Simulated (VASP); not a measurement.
Method: HSE06 screened hybrid, VASP's PBE PAW potentials (set 64) (plane waves; VASP).

Input for VASP

INCAR:
```
LHFCALC=.TRUE.
SIGMA=0.05
EDIFF=1E-5
GGA=PE   ! PBE
LWAVE=.FALSE.
NELMIN=4
PRECFOCK=Fast
NELM=50   ! most electronic steps
LREAL=Auto
ENCUT=400
ISIF=0
HFSCREEN=0.2   ! 1/Angstrom
PREC=Normal
ISMEAR=0
AEXX=0.25
ALGO=Normal
ISYM=0
LASPH=.TRUE.
SYSTEM=C35Si35
LCHARG=.FALSE.
NELECT=278.0
```

KPOINTS:
```
K-points
0
G
1 1 1
0 0 0
```

File POSCAR:
```
C35Si35
9.2819620
  0.4999999812  -0.8660253986   0.0000000000
  0.4999999812   0.8660253986   0.0000000000
  0.0000000000   0.0000000000   1.0911145089
Si C
35 35
Cart
  0.9991504011  -0.0010940660   0.0011130089
  0.9987883008  -0.0016959215   0.5480098240
  0.1630980776  -0.0981951783   0.8231168190
  0.1651018561   0.0981404985   0.2719268686
  0.6662137984  -0.5767736926   0.0016789191
  0.6632334760  -0.5809120171   0.5418539444
  0.3323405692   0.1934032699   0.8201162359
  0.3331793253   0.3853248593   0.2739678409
  0.8327488846  -0.2889203478   0.0015386509
  0.8324734018  -0.2891240323   0.5465797529
  0.4972052146   0.4798908910   0.8205961353
  0.4995462895   0.6733920064   0.2743064309
  0.6651782113   0.5773059382   0.0010941968
  0.6645213221   0.5771089372   0.5479400301
  0.3324835019  -0.3857630595   0.8215068660
  0.3341558278  -0.1946938690   0.2719117398
  0.3323567593  -0.0004831490   0.0005048384
  0.5002548030  -0.0974349562   0.8201574600
  0.5055296970   0.0994325729   0.2725652130
  0.4999342999   0.2900905085   0.0013941266
  0.5021857330   0.2886108719   0.5436504783
  0.6654846945   0.1918710907   0.8204193408
  0.6673286762   0.3866746483   0.2747290971
  0.3334285365  -0.5772062598   0.0010910877
  0.8307045214   0.2872061625   0.5450616077
  0.4987334744  -0.6737155966   0.8215394713
  0.4995612834  -0.4813261723   0.2721770802
  0.5001720212  -0.2892200103   0.0016354140
  0.4951508620  -0.2898091379   0.5418615935
  0.6654179201  -0.3855242327   0.8217854271
  0.6668822463  -0.1927024828   0.2739501137
  0.6678029736  -0.0006271426   0.0013974413
  0.6677347556   0.0019552572   0.5436698361
  0.8308422786  -0.0978851785   0.8206002168
  0.8351595172   0.0960031689   0.2747651483
  0.9982496934  -0.0013104140   0.8855361748
  0.0036612725  -0.0016789971   0.3446480394
  0.1652489563   0.0964502939   0.0649024761
  0.6653498755  -0.5783823512   0.8880442387
  0.6658480127  -0.5772740621   0.3399666776
  0.3322154346   0.2166029822   0.6189353392
  0.3330537464   0.3847642735   0.0677052288
  0.8317423770  -0.2895006038   0.8877005723
  0.8328808461  -0.2889009870   0.3424219575
  0.4993995082   0.4833868355   0.6141885618
  0.4994136028   0.6733321074   0.0680636669
  0.6645422175   0.5766297330   0.8855047559
  0.1669673068  -0.2845875818   0.3446165916
  0.3310566737  -0.3828092186   0.6148609853
  0.3327087112  -0.1936943783   0.0648751076
  0.3303980088  -0.0016038455   0.8805260344
  0.3364386529   0.0018155139   0.3055196696
  0.5203983625  -0.1091664093   0.6189975407
  0.5012156515   0.0969849169   0.0634891560
  0.4989225611   0.2876662603   0.8873763236
  0.5010658119   0.2903715011   0.3409040198
  0.6654564688   0.1917704969   0.6132451841
  0.6669744467   0.3866177526   0.0680540353
  0.8320193173   0.2880325055   0.8877027627
  0.3335634269  -0.5771492071   0.3415920448
  0.5006564046  -0.6765052307   0.6148917690
  0.4997650532  -0.4811675997   0.0672252020
  0.4983758924  -0.2891433058   0.8880198212
  0.4996000718  -0.2893676741   0.3399681820
  0.6663398442  -0.3849947122   0.6150471647
  0.6663239697  -0.1925194027   0.0676838546
  0.6652308993  -0.0002981176   0.8874006205
  0.6686255971   0.0001352688   0.3408986010
  0.8350109365  -0.0978063929   0.6142078131
  0.8349029144   0.0957873020   0.0680787888
```

POTCAR, in this order: Si C (PBE.64 set). Program: vasp_gam. Read from the step before: WAVECAR.

Output

### OSZICAR
```
       N       E                     dE             d eps       ncg     rms          rms(c)
DAV:   1    -0.612474616828E+03   -0.61247E+03   -0.11296E+01   354   0.782E+00    0.154E+01
DAV:   2    -0.612535371582E+03   -0.60755E-01   -0.41925E-01   381   0.161E+00    0.111E+01
DAV:   3    -0.612519335315E+03    0.16036E-01   -0.14483E-01   396   0.816E-01    0.673E+00
DAV:   4    -0.612514562912E+03    0.47724E-02   -0.16807E-02   402   0.302E-01    0.392E+00
DAV:   5    -0.612511211355E+03    0.33516E-02   -0.10325E-02   402   0.206E-01    0.223E+00
DAV:   6    -0.612510785723E+03    0.42563E-03   -0.30779E-03   387   0.117E-01    0.128E+00
DAV:   7    -0.612510382725E+03    0.40300E-03   -0.95805E-04   432   0.704E-02    0.736E-01
DAV:   8    -0.612510391928E+03   -0.92036E-05   -0.47719E-04   396   0.379E-02    0.412E-01
DAV:   9    -0.612510339017E+03    0.52911E-04   -0.10906E-04   423   0.293E-02    0.239E-01
DAV:  10    -0.612510346358E+03   -0.73415E-05   -0.10981E-04   384   0.183E-02    0.130E-01
DAV:  11    -0.612510342600E+03    0.37583E-05   -0.11316E-05   243   0.111E-02
   1 F= -.61251034E+03 E0= -.61251034E+03  d E =-.254374E-16
```

File OUTCAR:
```
------------------------ aborting loop because EDIFF is reached ----------------------------------------
  volume of cell :      755.65
      direct lattice vectors                 reciprocal lattice vectors
     4.640980826 -8.038414841  0.000000000     0.107735847 -0.062201318  0.000000000
     4.640980826  8.038414841  0.000000000     0.107735847  0.062201318  0.000000000
     0.000000000  0.000000000 10.127683410     0.000000000  0.000000000  0.098739263
  FREE ENERGIE OF THE ION-ELECTRON SYSTEM (eV)
  ---------------------------------------------------
  free  energy   TOTEN  =      -612.5103426000 eV

  energy  without entropy=     -612.5103426000  energy(sigma->0) =     -612.51034260

  exchange ACFDT corr.  =         0.00000000  see jH, gK, PRB 81, 115126
```
(Selected blocks of OUTCAR.)

The cell is charged, with a uniform compensating background. The supercell is sampled at Γ alone, which is coarse: total energies, pressure and levels can be off, energies of defects by several tenths of an eV.

The cell is a supercell with a defect, built from SiC (4h): vac_Si-vac_C, charge +2. The cell's shape comes from a PBE relaxation. The run is not spin-polarised, so no state with unpaired spins was tried.
